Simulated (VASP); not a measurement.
Computed with LDA (Ceperley-Alder, Perdew-Zunger), VASP's LDA PAW potentials (set 64) (plane waves; VASP).

VASP input:

INCAR:
```
# general
SYSTEM  = PbF2
PREC    = Accurate
ENCUT   = 620   # plane-wave cut-off (eV)
LREAL   = F   # projection in real space or not
LASPH   = T

# electronic loop
EDIFF   = 1E-6   # SCF stop (eV)
NELM    = 100
ALGO    = Normal
LMAXMIX = 4   # l cut-off of mixed one-centre charges

# smearing
ISMEAR  = 0   # Gaussian
SIGMA   = 0.05

# ions
IBRION  = 2
NSW     = 40
ISIF    = 3
EDIFFG  = -0.02
PSTRESS = 50   # kbar

# output
LWAVE   = F
LCHARG  = F
```

### KPOINTS
```
Automatic mesh
0
Gamma
7 7 7
0 0 0
```

### POSCAR
```
PbF2
1
   -0.0000000000     2.8569237533     2.8569237533
    2.8569237533     0.0000000000     2.8569237533
    2.8569237533     2.8569237533     0.0000000000
Pb F
1 2
Direct
  0.0000000000   0.0000000000   0.0000000000
  0.2500000000   0.2500000000   0.2500000000
  0.7500000000   0.7500000000   0.7500000000
```

POTCAR, in this order: Pb_d F (LDA.64 set). Program: vasp_std.

The resulting files:

OSZICAR:
```
       N       E                     dE             d eps       ncg     rms          rms(c)
DAV:   1     0.335516999932E+03    0.33552E+03   -0.16901E+04   720   0.210E+03
DAV:   2     0.951722853497E+01   -0.32600E+03   -0.31346E+03   852   0.505E+02
DAV:   3    -0.167440276590E+02   -0.26261E+02   -0.26007E+02   834   0.158E+02
DAV:   4    -0.175302113764E+02   -0.78618E+00   -0.78497E+00   820   0.278E+01
DAV:   5    -0.175540919752E+02   -0.23881E-01   -0.23880E-01   808   0.477E+00    0.733E+00
DAV:   6    -0.159709823629E+02    0.15831E+01   -0.84655E+00   970   0.267E+01    0.243E+00
DAV:   7    -0.159428281368E+02    0.28154E-01   -0.34018E-01   726   0.449E+00    0.136E+00
DAV:   8    -0.159194966078E+02    0.23332E-01   -0.81101E-02   748   0.364E+00    0.446E-01
DAV:   9    -0.159169019251E+02    0.25947E-02   -0.12876E-02   920   0.108E+00    0.894E-02
DAV:  10    -0.159171228283E+02   -0.22090E-03   -0.54153E-04   726   0.219E-01    0.267E-02
DAV:  11    -0.159171197592E+02    0.30690E-05   -0.19427E-05   798   0.616E-02    0.933E-03
DAV:  12    -0.159171203113E+02   -0.55203E-06   -0.13861E-05   824   0.541E-02    0.418E-03
DAV:  13    -0.159171199193E+02    0.39201E-06   -0.15872E-06   408   0.211E-02
   1 F= -.14461710E+02 E0= -.14461710E+02  d E =-.144617E+02
```

**OUTCAR**
```
------------------------ aborting loop because EDIFF is reached ----------------------------------------
  FORCE on cell =-STRESS in cart. coord.  units (eV):
  Direction    XX          YY          ZZ          XY          YZ          ZX
  --------------------------------------------------------------------------------------
  Total        1.4687880      1.4687880      1.4687880      0.0000000      0.0000000      0.0000000
  in kB       50.4595929     50.4595929     50.4595929      0.0000000      0.0000000      0.0000000
  external PRESSURE =       0.4595929 kB  Pullay stress =      50.0000000 kB
  volume of cell :       46.64
      direct lattice vectors                 reciprocal lattice vectors
     0.000000000  2.856923753  2.856923753    -0.175013421  0.175013421  0.175013421
     2.856923753  0.000000000  2.856923753     0.175013421 -0.175013421  0.175013421
     2.856923753  2.856923753  0.000000000     0.175013421  0.175013421 -0.175013421
 POSITION                                       TOTAL-FORCE (eV/Angst)
 -----------------------------------------------------------------------------------
      0.00000      0.00000      0.00000        -0.000000     -0.000000     -0.000000
      1.42846      1.42846      1.42846        -0.000000      0.000000     -0.000000
      4.28539      4.28539      4.28539         0.000000      0.000000      0.000000
 -----------------------------------------------------------------------------------
    total drift:                                0.000000      0.000000      0.000000
  FREE ENERGIE OF THE ION-ELECTRON SYSTEM (eV)
  ---------------------------------------------------
  free  energy   TOTEN  =       -15.9171199193 eV

  energy  without entropy=      -15.9171199193  energy(sigma->0) =      -15.91711992
  enthalpy is  TOTEN    =       -14.4617098765 eV   P V=        1.4554100427

 reached required accuracy - stopping structural energy minimisation
```
(Selected blocks of OUTCAR.)

File OUTCAR:
```
 val. band max:        2.9712969734   @ k =  -0.2857   0.4286   0.1429

 cond. band min:       7.1642610897   @ k =   0.4286   0.4286   0.0000


 Fermi energy:         3.2917358375

 k-point     1 :       0.0000    0.0000    0.0000
  band No.  band energies     occupation
      1     -18.7331      2.00000
      2     -17.8236      2.00000
      3     -11.5831      2.00000
      4     -11.5831      2.00000
      5     -11.5831      2.00000
      6     -11.4428      2.00000
      7     -11.4428      2.00000
      8      -1.7868      2.00000
      9      -0.2883      2.00000
     10      -0.2883      2.00000
     11      -0.2883      2.00000
     12       0.2242      2.00000
     13       0.2242      2.00000
     14       0.2242      2.00000
     15       9.5957      0.00000
     16       9.5957      0.00000
     17       9.5957      0.00000
     18      13.4571      0.00000

 k-point     2 :       0.1429    0.0000    0.0000
  band No.  band energies     occupation
      1     -18.6761      2.00000
      2     -17.8775      2.00000
      3     -11.5691      2.00000
      4     -11.5691      2.00000
      5     -11.5120      2.00000
      6     -11.4431      2.00000
      7     -11.4431      2.00000
      8      -2.3531      2.00000
      9      -0.4799      2.00000
     10      -0.3528      2.00000
     11      -0.3528      2.00000
     12       0.1958      2.00000
     13       0.1958      2.00000
     14       0.9809      2.00000
     15       8.8595      0.00000
     16       9.8115      0.00000
     17       9.8115      0.00000
     18      14.7340      0.00000

 k-point     3 :       0.2857    0.0000    0.0000
  band No.  band energies     occupation
      1     -18.5322      2.00000
      2     -18.0084      2.00000
      3     -11.5469      2.00000
      4     -11.5469      2.00000
      5     -11.4342      2.00000
      6     -11.4342      2.00000
      7     -11.3591      2.00000
      8      -3.1526      2.00000
      9      -0.7791      2.00000
...
```

Unless said otherwise, spin-orbit coupling is left out, though it shifts the bands of the heavy elements here.

The compound is PbF2 in the fluorite structure, the β form. It was relaxed first under an external pressure of 5 GPa.
